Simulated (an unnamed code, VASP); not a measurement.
**K2NaBF6: VASP beside the unnamed code**

One calculation is typed for both programs; each brings its own data sets. How far apart do they land? The cell is invented: As first built, before any earlier steps moved the atoms or strained the cell (in the runner's words): B for Ga in the K2NaGaF6 structure of space group Fm-3m. It may not be a known or stable phase. The two relaxations start from unlike cells of this crystal (the structure described is the unnamed code's start), so only their ends are compared.

Program: the unnamed code. Level of theory: plane waves, with VASP 6.6.1 beside it; PBE. Results are calculated unless marked as measured.

### 1. The starting structure

It takes space group Fm-3m (No. 225, cubic). Conventional cell: a = 8.238 Å, b = 8.238 Å, c = 8.238 Å, α = 90.00°, β = 90.00°, γ = 90.00°. Nearest to K lie 12 F at 2.92 Å and 4 Na at 3.57 Å and 4 B at 3.57 Å. Na has 6 F at 2.23 Å nearest. Nearest to B lie 6 F at 1.89 Å and 8 K at 3.57 Å. Nearest to F lie 1 B at 1.89 Å and 1 Na at 2.23 Å and 4 K at 2.92 Å. It derives from K2NaGaF6. As first built, before any earlier steps moved the atoms or strained the cell (in the runner's words): B for Ga in the K2NaGaF6 structure of space group Fm-3m. Farther neighbours and most contacts between anions are not listed.

### 2. The unnamed code: relaxation of cell and atoms, PBE

The unnamed code runs on its default PAW (the set named soft_2) files.

The relaxed volume is the usual yardstick between codes: in a stiff, nearly cubic crystal its relative difference is about their pressure difference at one cell divided by the bulk modulus.

The input, input.yaml:

```yaml
crystal:
  lattice:
    - [0.0, 4.1191287607, 4.1191287607]
    - [4.1191287607, 0.0, 4.1191287607]
    - [4.1191287607, 4.1191287607, 0.0]
  atoms:
    - { symbol: K, position: [0.75, 0.75, 0.75] }
    - { symbol: K, position: [0.25, 0.25, 0.25] }
    - { symbol: Na, position: [0.5, 0.5, 0.5] }
    - { symbol: B, position: [0.0, 0.0, 0.0] }
    - { symbol: F, position: [0.770739, 0.229261, 0.229261] }
    - { symbol: F, position: [0.229261, 0.229261, 0.770739] }
    - { symbol: F, position: [0.229261, 0.770739, 0.770739] }
    - { symbol: F, position: [0.229261, 0.770739, 0.229261] }
    - { symbol: F, position: [0.770739, 0.229261, 0.770739] }
    - { symbol: F, position: [0.770739, 0.770739, 0.229261] }
kpoints:
  mp_grid: { grid: [6, 6, 6] }
scf:
  occupations: { method: gaussian, width: 0.03 }
hamiltonian:
  xc: pbe
output:
  forces: true
  stress: true
relax:
  f_tol: 0.02
  max_steps: 60
  cell: {}
```

On the command line:

```
$ dft run input.yaml --threads 2 --pin off --max-ram 4096MiB --backend cpu --events-out ev --progress --plain --runs-dir out
```

Numbers of over 12 decimals in the logs are rounded to 6 here.

Log:

```text
Engine: dft, aarch64-unknown-linux-gnu
Pseudopotentials: kind: paw
Pseudopotential: K, paw, valence charge 9, recommended cutoff 420 eV (normal), K.paw
Pseudopotential: Na, paw, valence charge 9, recommended cutoff 420 eV (normal), Na.paw
Pseudopotential: B, paw, valence charge 3, recommended cutoff 420 eV (normal), B.paw
Pseudopotential: F, paw, valence charge 7, recommended cutoff 420 eV (normal), F.paw
Functional definition: PBE
  parameter kappa = 0.804
  parameter beta = 0.066725
  exchange = pbe_x(kappa = kappa, mu = beta*pi^2/3)
  correlation = pbe_c(beta = beta)
Crystal: 10 atoms, lattice volume = 139.780 Å³
Basis set: ecut = 420 eV, 2733 PW (Γ), exchange–correlation on 80×80×80 points (8 copies of the dense FFT grid, shifted against one another)
Bands: 46, of which v1, the nominal top of the filled ones, is band 36 counted from 1 (35 counted from 0)
Symmetry: 48 space group operations
Space group: Fm-3m (ITA 225), of the structure as read, at distance tolerance 5.2e-5 Å
k-points: 16 of 216
Non-local potential: K, projectors of the file, l = 0: 3, l = 1: 2, l = 2: 2
Non-local potential: Na, projectors of the file, l = 0: 3, l = 1: 2, l = 2: 1
Non-local potential: B, projectors of the file, l = 0: 2, l = 1: 2, l = 2: 1
Non-local potential: F, projectors of the file, l = 0: 2, l = 1: 2, l = 2: 1
PAW form: soft (Blöchl's): semilocal exchange-correlation on the pseudo side does not see the compensation charge
PAW one-centre angular grid: K, 110 points (default); XC on 64 Gauss nodes
PAW one-centre angular grid: Na, 110 points (default); XC on 64 Gauss nodes
PAW one-centre angular grid: B, 110 points (default); XC on 64 Gauss nodes
PAW one-centre angular grid: F, 110 points (default); XC on 64 Gauss nodes
Initial density: superposition of atomic densities (neutral atoms: chi_scale 0, normalization atom), corrected by the library's trained network
Initial wavefunctions: pseudopotential atomic-orbital guess
Functional: x = pbe(κ = 0.804, μ = 0.219515), c = pbe(β = 0.066725)
SCF iter   1: F=—  HF=-9575.202876 eV  |F-HF|=—  |Δ(HF+E_count)|=         —  Δρ=1.35e-3  dr2=1.53e-3  ethr=1.77e-3  ⟨swp⟩=6.2  Hψ=3153  notcnv=0  defer=13
preconditioner: auto → Resta (q_TF=auto, 2.443 Å⁻¹)  ε∞=3.0  [insulator: Δε(μ)=4.611 eV  Ē_g=18.476 eV  σ=0.030 eV  W_gap=1.00  n_scr=26 (ndim 8)  ℏωp=26.3 eV  f_vac=0.061  D(μ)=0.00/eV (n_scr^D=0)  ε∞_Penn≈3.0]
SCF iter   2: F=—  HF=-9575.202715 eV  |F-HF|=—  |Δ(HF+E_count)|=   1.61e-4  Δρ=7.24e-4  dr2=2.53e-4  ethr=2.12e-6  ⟨swp⟩=2.1  Hψ=1373  notcnv=0  defer=62
SCF iter   3: F=—  HF=-9575.202985 eV  |F-HF|=—  |Δ(HF+E_count)|=   2.70e-4  Δρ=2.51e-4  dr2=4.69e-5  ethr=3.52e-7  ⟨swp⟩=2.0  Hψ=934  notcnv=0  defer=62
SCF iter   4: F=—  HF=-9575.202675 eV  |F-HF|=—  |Δ(HF+E_count)|=   3.10e-4  Δρ=4.69e-5  dr2=3.40e-6  ethr=6.51e-8  ⟨swp⟩=2.2  Hψ=1028  notcnv=0  defer=62
SCF iter   5: F=—  HF=-9575.202675 eV  |F-HF|=—  |Δ(HF+E_count)|=   2.78e-7  Δρ=1.84e-5  dr2=3.43e-7  ethr=4.72e-9  ⟨swp⟩=2.0  Hψ=1027  notcnv=0  defer=62
SCF iter   6: F=-9575.202675 eV  HF=-9575.202675 eV  |F-HF|=2.29e-10  |Δ(HF+E_count)|=   7.57e-9  Δρ=3.52e-6  dr2=1.92e-8  ethr=1.39e-10  ⟨swp⟩=4.0  Hψ=2029  notcnv=0
SCF 1 converged in 6 iterations: F = -9575.202675 eV  dr2 = 1.92e-8
  greatest PAW one-centre occupation: 0.999 electrons in one spin orbital (limit 2), on the Na atom at site 2 (counted from 0), in its partial waves of l = 0
relax step   1: F+E_penalty+E_count = -9575.20267535 eV  Δ(F+E_penalty+E_count) = +0.000e0 eV  max|allowed force component| = 2.658e0 eV/Å  Δτ_max = 0.0000 Å  P = -10.144 GPa  Ω = 139.780 Å³  (6 SCF iters, dr2 threshold 1.00e-7 eV, accepted)
[...]
relax step   6: F+E_penalty+E_count = -9577.43578088 eV  Δ(F+E_penalty+E_count) = +1.406e-3 eV  max|allowed force component| = 4.569e-4 eV/Å  Δτ_max = 0.0026 Å  P = +0.011 GPa  Ω = 127.165 Å³  energy of the carried Pulay correction = +4.281e-2 eV  (5 SCF iters, dr2 threshold 5.37e-8 eV, accepted)
[...]
relax step   7: F+E_penalty+E_count = -9577.41277306 eV  Δ(F+E_penalty+E_count) = +2.301e-2 eV  max|allowed force component| = 2.361e-3 eV/Å  Δτ_max = 0.0000 Å  P = -0.448 GPa  Ω = 127.165 Å³  stress off target by 4.48e-1 GPa  SCF on the basis re-selected at this cell (its energy is not comparable with the rows above)  (6 SCF iters)
[...]
relax step   8: F+E_penalty+E_count = -9577.41805892 eV  Δ(F+E_penalty+E_count) = -5.286e-3 eV  max|allowed force component| = 2.199e-4 eV/Å  Δτ_max = 0.0034 Å  P = +0.013 GPa  Ω = 126.062 Å³  energy of the carried Pulay correction = +3.798e-3 eV  (5 SCF iters, dr2 threshold 5.02e-7 eV, accepted)
[...]
relax step   9: F+E_penalty+E_count = -9577.41443561 eV  Δ(F+E_penalty+E_count) = +3.623e-3 eV  max|allowed force component| = 2.253e-4 eV/Å  Δτ_max = 0.0000 Å  P = -0.030 GPa  Ω = 126.062 Å³  stress off target by 2.97e-2 GPa  SCF on the basis re-selected at this cell (its energy is not comparable with the rows above)  (6 SCF iters)
basis re-selected at this cell: Δ(F+E_penalty+E_count) = +3.623e-3 eV, ΔP = -0.042 GPa vs the last step (what re-selecting the basis moved, of the pressure what is left beyond the Pulay correction that the steps carried, after the strain that the cell walked since its last selection, with what the two solves' SCF thresholds leave and, on support functions, any second-order correction that the steps lacked; it is no m [...]
SCF converged after 6 iterations
Free energy (F): -9577.414436 eV
Harris-Foulkes:  -9577.414436 eV  (|F-HF|=5.46e-12)
Internal energy: -9577.414436 eV  (E = F + TS)
E sigma→0 (E₀):  -9577.414436 eV
Fermi energy:    5.843133 eV
--- Per-component energies (eV) ---
  E_band       = -572.241945
  E_kinetic    = 1919.049047
  E_local      = -5675.308911  (includes V_loc(G=0)·N_el)
  E_nonlocal   = 590.391347
  E_hartree    = 2062.548487
  E_xc         = -822.681999
  E_vxc        = -1035.150377  (∫ρ·V_xc dr)
  E_paw        = -3108.327659  (= ΣΔE_a)
  E_vpaw       = -496.332290  (= ΣTr[D̂ρ^β])
  E_aug_tail   = 0.012455  (compensation charges beyond the density's cutoff)
  E_ewald      = -4543.097203
  E_smearing   = -0.000000  (= −TS)
  E_closure    = -0.000000  (closes the sum)
  Σ components = -9577.414436   (vs F -9577.414436, Δ=0.00e0)
--- Forces (eV/Å), atoms counted from 1 ---
  atom   1  K      0.00000000     0.00000000     0.00000000
  atom   2  K     -0.00000000    -0.00000000    -0.00000000
  atom   3  Na     0.00000000    -0.00000000    -0.00000000
  atom   4  B     -0.00000000     0.00000000     0.00000000
  atom   5  F     -0.00022532    -0.00000000    -0.00000000
  atom   6  F      0.00000000     0.00000000    -0.00022532
  atom   7  F      0.00022532     0.00000000     0.00000000
  atom   8  F      0.00000000    -0.00022532    -0.00000000
  atom   9  F     -0.00000000     0.00022532     0.00000000
  atom  10  F     -0.00000000    -0.00000000     0.00022532
  max |Σ_I F_I| component: 2.67e-18 eV/Å
--- Stress (GPa, compression-positive) ---
       -0.029725      -0.000000      -0.000000
       -0.000000      -0.029725       0.000000
       -0.000000      -0.000000      -0.029725
  P = ⅓ Tr σ = -0.0297 GPa (-0.297 kbar)
--- Relaxed structure (7 steps of the walk, 7 accepted, 2 SCFs on fresh bases) ---
  F+E_penalty+E_count = -9577.41443561 eV   max|allowed force component| = 2.253e-4 eV/Å   (the final SCF, on the basis selected at the relaxed cell)
  cell:  # Å, volume = 126.0623 Å³
    - [0, 3.979713, 3.979713]
    - [3.979713, 0, 3.979713]
    - [3.979713, 3.979713, 0]
  atoms:
    - { symbol: K, position: [0.750000, 0.750000, 0.750000] }
    - { symbol: K, position: [0.25, 0.25, 0.25] }
    - { symbol: Na, position: [0.5, 0.5, 0.5] }
    - { symbol: B, position: [-4.9641694059599335e-18, 1.4055495560883351e-18, 1.9635579940859547e-18] }
    - { symbol: F, position: [0.792138, 0.207862, 0.207862] }
    - { symbol: F, position: [0.207862, 0.207862, 0.792138] }
    - { symbol: F, position: [0.207862, 0.792138, 0.792138] }
    - { symbol: F, position: [0.207862, 0.792138, 0.207862] }
    - { symbol: F, position: [0.792138, 0.207862, 0.792138] }
    - { symbol: F, position: [0.792138, 0.792138, 0.207862] }
```

Wall time 24 s (2 threads of Arm Neoverse V1, shared host); peak memory 0.45 GiB.

Reading the cycles: dr2 is the Hartree energy of the density residual (eV), the measure of convergence; HF is the Harris–Foulkes estimate of the energy, which meets the free energy F at convergence.

(Part 1 of 2 ends here.)

[Lines on the potential files, build, host, timing and source positions are cut from VASP's logs without a mark.]

[Logs are printed without paths, hosts, clocks, repeated set-up lines and the standing remarks that a program may print on its own settings, such as how far it seeks lower states.]

[Hosts, paths, dates, database ids (printed as entryN), source tags and the programs' standing remarks are cut or masked in the printed files.]

[VASP runs that did not converge can be left out without a line of their own.]
